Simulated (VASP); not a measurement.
CsGeI3 (space group R3m): the measured cell of entry 4123710 of the Crystallography Open Database is

CsGeI3 is modelled in the trigonal space group R3m, hexagonal axes (No. 160), Pearson symbol hR5. Conventional cell: a = b = 8.3582 Å, c = 10.6098 Å, α = β = 90.00°, γ = 120.00°. I on 9b is surrounded by 1 Ge at 2.753 Å and 1 Ge at 3.256 Å and 4 Cs at 4.180–4.310 Å (octahedral). Cs on 3a has 12 I at 4.180–4.310 Å (cuboctahedral). Ge on 3a has 3 I at 2.753 Å and 3 I at 3.256 Å (octahedral). (Neighbours: up to the widest gap in distance over summed covalent radii, below 1.35, at either atom; cation-cation and far metal-metal contacts left out.)
(The calculation used a cell of 5 atoms; values per cell refer to that cell.)

All values below come from r2SCAN meta-GGA, VASP's PBE PAW potentials (set 64) (plane waves; VASP). Settings: 400 eV cut-off, 4×4×4 Γ-centred mesh, tetrahedra with Blöchl corrections, potentials I Cs_sv Ge_d.

The calculation is for a static lattice at zero pressure; the measurement, whose temperature isn't given here, holds thermal and zero-point expansion. The entry's conditions were not checked, so it may have been measured under pressure.

Question: How far does the relaxed conventional cell lie from the measured one?

Answer: 
```csv
,measured,computed,difference
a (Å),8.358,8.446,+1.0 %
c (Å),10.610,10.958,+3.3 %
V (Å³/atom),42.79,45.12,+5.4 %
```

The structure comes from a measured CsGeI3 entry (R3m) of the Crystallography Open Database, whose conditions weren't checked. It was relaxed first, which changed the volume by +5 %. Symmetry was kept, so distortions that lower it aren't found.
